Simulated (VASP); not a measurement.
Band gaps of SnTe (rock salt) from VASP (PAW), without and with spin-orbit coupling. Semilocal levels are at their own relaxed cell, hybrids and mBJ at PBE's; 0.00 means no gap at that level. Unless said otherwise, spin-orbit coupling is left out, though it shifts the bands of the heavy elements here.

The cell of the PBE run:

```xyz
2
Lattice="0.0000 3.2022 3.2022 3.2022 0.0000 3.2022 3.2022 3.2022 0.0000" Properties=species:S:1:pos:R:3 pbc="T T T"
Sn     0.0000     0.0000     0.0000
Te     3.2022     3.2022     3.2022
```

| level | gap without SOC (eV) | gap with SOC (eV) | shift (eV) |
|---|---|---|---|
| PBE | 0.04 | [?] | [?] |

Q: What belongs in the gaps?

A: 
- PBE, gap with SOC (eV): 0.11
- PBE, shift (eV): +0.07

Only levels that ran to the end are used. Left out are those held back, those with too coarse a band path, GW runs whose mesh misses a band edge, hybrids' fits of cells that aren't cubic and levels without matching references; a question may draw on a part of the rest.

The compound is SnTe in the rock salt structure, which distorts at low temperature. It was relaxed first. Symmetry was kept, so distortions that lower it aren't found.
